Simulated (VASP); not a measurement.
Level of theory: vdW-DF2, VASP's PBE PAW potentials (set 64) (plane waves; VASP 6.6.1).

The input files of a VASP run:

**POSCAR**
```
HfS2
1
    1.8685586233    -3.2364382381     0.0000000000
    1.8685586233     3.2364382381     0.0000000000
    0.0000000000     0.0000000000     6.0447689392
Hf S
1 2
Direct
  0.0000000000   0.0000000000   0.0000000000
  0.3333330000   0.6666670000   0.2391447059
  0.6666670000   0.3333330000   0.7608552941
```

File KPOINTS:
```
kpoints
0
G
 7 7 4
```

**INCAR**
```
SYSTEM=HfS2
PREC=Accurate; ENCUT=520; LREAL=F
LASPH=T
EDIFF=1E-7; NELM=100; ALGO=Normal
LMAXMIX=6
ISMEAR=0; SIGMA=0.05
GGA=ML; LUSE_VDW=T; AGGAC=0.0
ZAB_VDW=-1.8867
IBRION=2; NSW=30; ISIF=4
EDIFFG=-0.01
LWAVE=F; LCHARG=F
```

POTCAR, in this order: Hf_pv S (PBE.64 set). Program: vasp_std.

The resulting files:

**OSZICAR**
```
       N       E                     dE             d eps       ncg     rms          rms(c)
DAV:   1     0.102055370654E+03    0.10206E+03   -0.10900E+04   848   0.128E+03
DAV:   2    -0.128562372845E+02   -0.11491E+03   -0.11278E+03  1071   0.258E+02
DAV:   3    -0.189769728236E+02   -0.61207E+01   -0.61091E+01  1169   0.540E+01
DAV:   4    -0.190528765749E+02   -0.75904E-01   -0.75864E-01  1142   0.706E+00
DAV:   5    -0.190547946992E+02   -0.19181E-02   -0.19179E-02  1204   0.100E+00    0.402E+01
DAV:   6    -0.164011425308E+02    0.26537E+01   -0.10224E+01  1043   0.149E+01    0.337E+01
DAV:   7    -0.163581987717E+02    0.42944E-01   -0.10555E+00  1205   0.674E+00    0.128E+01
DAV:   8    -0.163640615872E+02   -0.58628E-02   -0.11560E-01  1133   0.213E+00    0.778E-01
DAV:   9    -0.163590921480E+02    0.49694E-02   -0.27481E-02  1092   0.957E-01    0.377E-01
DAV:  10    -0.163592869885E+02   -0.19484E-03   -0.41176E-03  1141   0.375E-01    0.943E-02
DAV:  11    -0.163593121628E+02   -0.25174E-04   -0.18442E-04  1190   0.962E-02    0.491E-02
DAV:  12    -0.163593395861E+02   -0.27423E-04   -0.31055E-05  1099   0.549E-02    0.399E-02
DAV:  13    -0.163593443794E+02   -0.47933E-05   -0.97522E-06  1218   0.295E-02    0.135E-02
DAV:  14    -0.163593441306E+02    0.24883E-06   -0.53196E-07  1120   0.518E-03    0.143E-03
DAV:  15    -0.163593440633E+02    0.67279E-07   -0.40848E-08   875   0.195E-03
   1 F= -.16359344E+02 E0= -.16359344E+02  d E =-.163593E+02
       N       E                     dE             d eps       ncg     rms          rms(c)
DAV:   1    -0.163593576133E+02   -0.13483E-04   -0.14407E-03   903   0.196E-01    0.396E-02
DAV:   2    -0.163593626070E+02   -0.49937E-05   -0.65086E-05  1064   0.490E-02    0.228E-02
DAV:   3    -0.163593622714E+02    0.33564E-06   -0.15592E-06  1247   0.844E-03    0.106E-02
DAV:   4    -0.163593622322E+02    0.39194E-07   -0.61606E-07  1085   0.432E-03
   2 F= -.16359362E+02 E0= -.16359362E+02  d E =-.181689E-04
```

### OUTCAR
```
------------------------ aborting loop because EDIFF is reached ----------------------------------------
  FORCE on cell =-STRESS in cart. coord.  units (eV):
  Direction    XX          YY          ZZ          XY          YZ          ZX
  --------------------------------------------------------------------------------------
  Total       -0.0187058     -0.0187058     -0.0083420      0.0000000      0.0000000      0.0000000
  in kB       -0.4099243     -0.4099242     -0.1828082      0.0000000      0.0000000      0.0000000
  external PRESSURE =      -0.3342189 kB  Pullay stress =       0.0000000 kB
  volume of cell :       73.11
      direct lattice vectors                 reciprocal lattice vectors
     1.868522893 -3.236376352 -0.000000000     0.267591048 -0.154493775  0.000000000
     1.868522893  3.236376352  0.000000000     0.267591048  0.154493775  0.000000000
     0.000000000  0.000000000  6.045000120     0.000000000 -0.000000000  0.165425969
  FREE ENERGIE OF THE ION-ELECTRON SYSTEM (eV)
  ---------------------------------------------------
  free  energy   TOTEN  =       -16.3593622322 eV

  energy  without entropy=      -16.3593622322  energy(sigma->0) =      -16.35936223

 reached required accuracy - stopping structural energy minimisation
```
(Selected blocks of OUTCAR.)

### CONTCAR
```
HfS2
   1.00000000000000
     1.8685228929238045   -3.2363763515227486   -0.0000000000000000
     1.8685228929238045    3.2363763515227486    0.0000000000000000
     0.0000000000000000    0.0000000000000000    6.0450001202105792
  Hf              S
     1     2
Direct
     0.0000000000000000    0.0000000000000000    0.0000000000000000
     0.3333330000000032    0.6666669999999968    0.2390179467222750
     0.6666669999999968    0.3333330000000032    0.7609820532777251
```

### OUTCAR
```
 val. band max:        2.4754743264   @ k =   0.0000   0.0000   0.0000

 cond. band min:       3.7900576835   @ k =   0.4286  -0.0000   0.5000


 Fermi energy:         2.7259371624

 k-point     1 :       0.0000    0.0000    0.0000
  band No.  band energies     occupation
      1     -28.5370      2.00000
      2     -28.4664      2.00000
      3     -28.4664      2.00000
      4     -10.2345      2.00000
      5      -8.7884      2.00000
      6      -1.7394      2.00000
      7      -0.1545      2.00000
      8      -0.1544      2.00000
      9       2.3181      2.00000
     10       2.3182      2.00000
     11       2.4755      2.00000
     12       4.4064      0.00000
     13       4.4065      0.00000
     14       5.0391      0.00000
     15       7.5996      0.00000

 k-point     2 :       0.1429   -0.0000    0.0000
  band No.  band energies     occupation
      1     -28.5324      2.00000
      2     -28.4912      2.00000
      3     -28.4721      2.00000
      4     -10.0394      2.00000
      5      -8.8223      2.00000
      6      -1.4858      2.00000
      7      -0.3290      2.00000
      8      -0.0495      2.00000
      9       1.1993      2.00000
     10       1.9022      2.00000
     11       2.4625      2.00000
     12       4.3980      0.00000
     13       4.9176      0.00000
     14       5.3561      0.00000
     15       7.3041      0.00000

 k-point     3 :       0.2857   -0.0000    0.0000
  band No.  band energies     occupation
      1     -28.5468      2.00000
      2     -28.5216      2.00000
      3     -28.4848      2.00000
      4      -9.5655      2.00000
      5      -8.8909      2.00000
      6      -1.0559      2.00000
      7      -0.4356      2.00000
      8      -0.2216      2.00000
      9       0.1315      2.00000
     10       1.3824      2.00000
     11       1.8939      2.00000
     12       4.0905      0.00000
     13       5.6154      0.00000
     14       5.9104      0.00000
     15       7.7790      0.00000
...
```

Unless said otherwise, spin-orbit coupling is left out, though it shifts the bands of the heavy elements here.

The compound is HfS2 in the 1T layered structure. This run relaxes it. Symmetry was kept, so distortions that lower it aren't found.
